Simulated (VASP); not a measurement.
# LuSb (CsCl type) (Pm-3m) in VASP: a series of runs, part 2 of 2

VASP 6.6.1. Earlier steps stand in the parts before.

### Step 3. Relaxation of cell and atoms, PBEsol

This run uses another cell than the first one, of 21.58 Å³/atom, 0.867 times its volume.

Contents of INCAR:

```
PREC = Accurate
ENCUT = 600
EDIFF = 1E-6
ISMEAR = -1
SIGMA = 0.05
LREAL = F
LASPH = T
NELM = 60
ALGO = Normal
ISIF = 3
LWAVE = F
LCHARG = F
GGA = PS
IBRION = 2
NSW = 60
EDIFFG = -0.005
```

Contents of KPOINTS:

```
regular mesh
0
Gamma
  11 11 11
```

Contents of POSCAR:

```
LuSb
1.0
    3.5076604630      0.0000000000      0.0000000000
    0.0000000000      3.5076604630      0.0000000000
    0.0000000000      0.0000000000      3.5076604630
Lu Sb
1 1
Direct
    0.0000000000      0.0000000000      0.0000000000
    0.5000000000      0.5000000000      0.5000000000
```

Potentials or basis: VASP PAW PBE potentials, release 64 (Lu, Sb).

Started as:

```sh
cat potpaw_PBE.64/Lu/POTCAR potpaw_PBE.64/Sb/POTCAR > POTCAR
mpirun -np 1 vasp_std > vasp.out
```

OUTCAR:

```text
PREC = Accurate
   ENCUT = 600
   EDIFF = 1E-6
   ISMEAR = -1
   LREAL = F
   LASPH = T
   NELM = 60
   ISIF = 3
   GGA = PS
   IBRION = 2
   NSW = 60
   EDIFFG = -0.005

 ion  position               nearest neighbor table
   1  0.000  0.000  0.000-   2 3.04   2 3.04   2 3.04   2 3.04   2 3.04   2 3.04   2 3.04   2 3.04

   2  0.500  0.500  0.500-   1 3.04   1 3.04   1 3.04   1 3.04   1 3.04   1 3.04   1 3.04   1 3.04

  LATTYP: Found a simple cubic cell.
 ALAT       =     3.5076604630

  Lattice vectors:

 A1 = (   3.5076604630,   0.0000000000,   0.0000000000)
 A2 = (   0.0000000000,   3.5076604630,   0.0000000000)
 A3 = (   0.0000000000,   0.0000000000,   3.5076604630)

Analysis of symmetry for initial positions (statically):
=====================================================================
 Subroutine PRICEL returns:
 Original cell was already a primitive cell.

 Routine SETGRP: Setting up the symmetry group for a
 simple cubic supercell.

 Subroutine GETGRP returns: Found 48 space group operations
 (whereof 48 operations were pure point group operations)
 out of a pool of 48 trial point group operations.

The static configuration has the point symmetry O_h .

Analysis of symmetry for dynamics (positions and initial velocities):
=====================================================================
 Subroutine PRICEL returns:
 Original cell was already a primitive cell.

 Routine SETGRP: Setting up the symmetry group for a
 simple cubic supercell.

 Subroutine GETGRP returns: Found 48 space group operations
 (whereof 48 operations were pure point group operations)
 out of a pool of 48 trial point group operations.

The dynamic configuration has the point symmetry O_h .

 Subroutine INISYM returns: Found 48 space group operations
 (whereof 48 operations are pure point group operations),
 and found     1 'primitive' translations

----------------------------------------------------------------------------------------

                                     Primitive cell

  volume of cell :      43.1571

  direct lattice vectors                    reciprocal lattice vectors
     3.507660463  0.000000000  0.000000000     0.285090307  0.000000000  0.000000000
     0.000000000  3.507660463  0.000000000     0.000000000  0.285090307  0.000000000
     0.000000000  0.000000000  3.507660463     0.000000000  0.000000000  0.285090307

  length of vectors
     3.507660463  3.507660463  3.507660463     0.285090307  0.285090307  0.285090307

  position of ions in fractional coordinates (direct lattice)
     0.000000000  0.000000000  0.000000000
     0.500000000  0.500000000  0.500000000

  ion indices of the primitive-cell ions
   primitive index   ion index
                 1           1
                 2           2

----------------------------------------------------------------------------------------

 KPOINTS: regular mesh

Automatic generation of k-mesh.
 Grid dimensions read from file:
 generate k-points for:   11   11   11

 Generating k-lattice:

  Cartesian coordinates                     Fractional coordinates (reciprocal lattice)
[... 46 lines left out ...]
   dimension x,y,z NGXF=    56 NGYF=   56 NGZF=   56
   ions per type =               1   1
   NGX,Y,Z   is equivalent  to a cutoff of  13.27, 13.27, 13.27 a.u.
   NGXF,Y,Z  is equivalent  to a cutoff of  26.54, 26.54, 26.54 a.u.
 SYSTEM =  unknown system
   PREC   = accura    normal or accurate (medium, high low for compatibility)
   ISTART =      0    job   : 0-new  1-cont  2-samecut
   ICHARG =      2    charge: 1-file 2-atom 10-const
   ISPIN  =      1    spin polarized calculation?
   LNONCOLLINEAR =      F non collinear calculations
   LSORBIT =      F    spin-orbit coupling
   LASPH  =      T    aspherical Exc in radial PAW
   ENCUT  =  600.0 eV  44.10 Ry    6.64 a.u.   7.01  7.01  7.01*2*pi/ulx,y,z
   NELM   =     60;   NELMIN=  2; NELMDL= -5     # of ELM steps
   EDIFF  = 0.1E-05   stopping-criterion for ELM
   LREAL  =      F    real-space projection
   EDIFFG = -.5E-02   stopping-criterion for IOM
   NSW    =     60    number of steps for IOM
   IBRION =      2    ionic relax: 0-MD 1-quasi-New 2-CG
   NFREE  =      1    steps in history (QN), initial steepest desc. (CG)
   ISIF   =      3    stress and relaxation
   ISYM   =      2    0-nonsym 1-usesym 2-fastsym
   POTIM  = 0.5000    time-step for ionic-motion
   TEBEG  =    0.0;   TEEND  =   0.0 temperature during run
   PSTRESS=    0.0 pullay stress
   NELECT =      30.0000    total number of electrons
   NUPDOWN=      -1.0000    fix difference up-down
   EMIN   =  10.00;   EMAX   =-10.00  energy-range for DOS
   EFERMI =   0.00;   METHOD = LEGACY
   ISMEAR =    -1;   SIGMA  =   0.05  broadening in eV -4-tet -1-fermi 0-gaus
   EFERMI_NEDOS =   21; number of points for ismear=-14 and -15
   IALGO  =     38    algorithm
   IMIX   =      4    mixing-type and parameters
     AMIX     =   0.40;   BMIX     =  1.00
     AMIX_MAG =   1.60;   BMIX_MAG =  1.00
  volume/ion in A,a.u.               =      21.58       145.62
  Fermi-wavevector in a.u.,A,eV,Ry     =   1.450210  2.740500 28.614554  2.103110
  Thomas-Fermi vector in A             =   2.567849
   LORBIT       =      0    0 simple, 1 ext, 2 COOP (PROOUT), +10 PAW based schemes
   GGA     = PS    functional components
   LHFCALC =     F    Hartree Fock is set to
   AEXX    =    0.0000 exact exchange contribution
   IVDW    =     0    specifies the selected vdW correction
   LEPSILON=     F    determine dielectric tensor
   LRPA    =     F    only Hartree local field effects (RPA)
 conjugate gradient relaxation of ions
 non-spin polarized calculation
  energy-cutoff  :      600.00
  volume of cell :       43.16
 maximum number of plane-waves:      1452
   NGX = 15   NGY = 15   NGZ = 15

--------------------------------------- Ionic step        1  -------------------------------------------

 number of electron      30.0000001 magnetization

 Free energy of the ion-electron system (eV)
  ---------------------------------------------------
  ext. energy  EPLUGINS =         0.00000000
  ---------------------------------------------------
  free energy    TOTEN  =       -10.65005943 eV

  energy without entropy =      -10.63335737  energy(sigma->0) =      -10.64170840

------------------------ aborting loop because EDIFF is reached ----------------------------------------

  FORCE on cell =-STRESS in cart. coord.  units (eV):
  Direction    XX          YY          ZZ          XY          YZ          ZX
  --------------------------------------------------------------------------------------
  -------------------------------------------------------------------------------------
  Total        3.7823936      3.7823936      3.7823936     -0.0000000     -0.0000000      0.0000000
  in kB      140.4186063    140.4186063    140.4186063     -0.0000000     -0.0000000      0.0000000
  external PRESSURE =     140.4186063 kB  Pullay stress =       0.0000000 kB
[... 89 lines left out ...]
  FREE ENERGIE OF THE ION-ELECTRON SYSTEM (eV)
  ---------------------------------------------------
  free  energy   TOTEN  =       -10.9177512336 eV

  energy  without entropy=      -10.9053866350  energy(sigma->0) =      -10.91156893

[... ionic steps 4 to 8 ...]

--------------------------------------- Ionic step        9  -------------------------------------------

 number of electron      29.9999982 magnetization

------------------------ aborting loop because EDIFF is reached ----------------------------------------
[... 67 lines left out ...]
--------------------------------------- Ionic step       11  -------------------------------------------

 number of electron      29.9999982 magnetization

 Free energy of the ion-electron system (eV)
  ---------------------------------------------------
  ext. energy  EPLUGINS =         0.00000000
  ---------------------------------------------------
  free energy    TOTEN  =       -10.91777670 eV

  energy without entropy =      -10.90536988  energy(sigma->0) =      -10.91157329

 E-fermi :   6.1751     XC(G=0): -11.0718

 val. band max:        6.1617685785   @ k =   0.0909   0.0909   0.0000
 cond. band min:       6.1987840782   @ k =   0.4545   0.2727   0.0000
 fundamental gap:      0.0370154998
 Fermi energy:         6.1750839736

 k-point     1 :       0.0000    0.0000    0.0000
  band No.  band energies     occupation
      1     -50.4845      2.00000
      2     -21.0947      2.00000
      3     -21.0947      2.00000
      4     -21.0947      2.00000
      5      -5.1567      2.00000
      6       0.7946      2.00000
[... 505 lines left out ...]
      6       0.7702      2.00000
[... 11 lines left out ...]
     18       9.2302      0.00000
     19      10.6490      0.00000

 [... further k-points ...]
[... 5 lines left out ...]
  --------------------------------------------------------------------------------------
  -------------------------------------------------------------------------------------
  Total       -0.0096262     -0.0096262     -0.0096262     -0.0000000      0.0000000     -0.0000000
  in kB       -0.3085184     -0.3085184     -0.3085184     -0.0000000      0.0000000     -0.0000000
  external PRESSURE =      -0.3085184 kB  Pullay stress =       0.0000000 kB
[... 17 lines left out ...]
  FREE ENERGIE OF THE ION-ELECTRON SYSTEM (eV)
  ---------------------------------------------------
  free  energy   TOTEN  =       -10.9177766982 eV

  energy  without entropy=      -10.9053698784  energy(sigma->0) =      -10.91157329

 reached required accuracy - stopping structural energy minimisation
```

OSZICAR:

```text
N       E                     dE             d eps       ncg     rms          rms(c)
DAV:   1     0.142468641801E+03    0.14247E+03   -0.13070E+04  2611   0.535E+03
DAV:   2     0.108104700763E+01   -0.14139E+03   -0.13743E+03  2191   0.468E+02
[... 107 lines left out ...]
DAV:   1    -0.109183295612E+02   -0.55213E-03   -0.59008E-03  3655   0.106E+00    0.181E-01
DAV:   2    -0.109177946423E+02    0.53492E-03   -0.16470E-03  3614   0.845E-01    0.546E-02
DAV:   3    -0.109177439200E+02    0.50722E-04   -0.30499E-04  3751   0.957E-02    0.143E-02
DAV:   4    -0.109177592441E+02   -0.15324E-04   -0.38333E-05  3889   0.787E-02    0.128E-02
DAV:   5    -0.109177759770E+02   -0.16733E-04   -0.27681E-05  4101   0.347E-02    0.479E-03
DAV:   6    -0.109177766982E+02   -0.72123E-06   -0.11842E-06  2039   0.121E-02
  11 F= -.10917777E+02 E0= -.10911573E+02  d E =-.116856E-04
```

CONTCAR:

```text
LuSb
   1.00000000000000
     3.6837889689154770    0.0000000000000000   -0.0000000000000000
    -0.0000000000000000    3.6837889689154770   -0.0000000000000000
     0.0000000000000000   -0.0000000000000000    3.6837889689154770
  Lu              Sb
     1     1
Direct
     0.0000000000000000    0.0000000000000000    0.0000000000000000
     0.5000000000000000    0.5000000000000000    0.5000000000000000

  0.00000000E+00  0.00000000E+00  0.00000000E+00
  0.00000000E+00  0.00000000E+00  0.00000000E+00
```

Run time: 4.3 min. Hardware: 1 thread of Intel Xeon Platinum 8488C (Sapphire Rapids), shared host; peak memory 0.22 GiB.

What came out:

```yaml
Free_energy: -10.9178 eV
Relaxed_volume: 25.00 Å³/atom
Relaxed_cell: a = 3.684 Å, b = 3.684 Å, c = 3.684 Å, α = 90.00°, β = 90.00°, γ = 90.00°
Space_group_after_relaxing_to_0.05_Å: Pm-3m (No. 221)
Energy_gained_by_relaxing: 133.9 meV/atom
Ionic_steps: 11
Pressure_after_relaxing: 0.0 GPa
Band_gap_on_the_k_mesh: zero (band 15 reaches 6.58 eV, above the bottom of band 16 at 5.63 eV)
```

Step by step:
| step | energy change (eV) | largest force (eV/Å) | pressure (GPa) | volume (Å³) |
| --- | --- | --- | --- | --- |
| 1 | 0.0000 | 0.0000 | 14.04 | 43.16 |
| 2 | -0.1309 | 0.0000 | -6.58 | 56.08 |
| 3 | -0.2677 | 0.0000 | 0.14 | 50.09 |
| 4 | -0.2675 | 0.0000 | -0.26 | 50.24 |
| 5 | -0.2677 | 0.0000 | -0.04 | 49.96 |
| 6 | -0.2677 | 0.0000 | 0.14 | 49.92 |
| 7 | -0.2677 | 0.0000 | 0.15 | 49.95 |
| 8 | -0.2677 | 0.0000 | -0.08 | 50.11 |
| 9 | -0.2677 | 0.0000 | -0.05 | 50.05 |
| 10 | -0.2677 | 0.0000 | -0.06 | 50.03 |
| 11 | -0.2677 | 0.0000 | -0.03 | 49.99 |

Final structure:
```yaml
crystal:
  lattice:
    - [3.68379, 0.00000, 0.00000]
    - [0.00000, 3.68379, 0.00000]
    - [0.00000, 0.00000, 3.68379]
  atoms:
    - { symbol: Lu, position: [0.00000, 0.00000, 0.00000] }
    - { symbol: Sb, position: [0.50000, 0.50000, 0.50000] }
```

Caveat: the volume moved by over 15 % at a fixed basis, so the end points are rough; the PAW data sets were made with another functional, which shifts forces and pressure a little; spin-orbit coupling is left out, which moves the levels of the heavy elements.
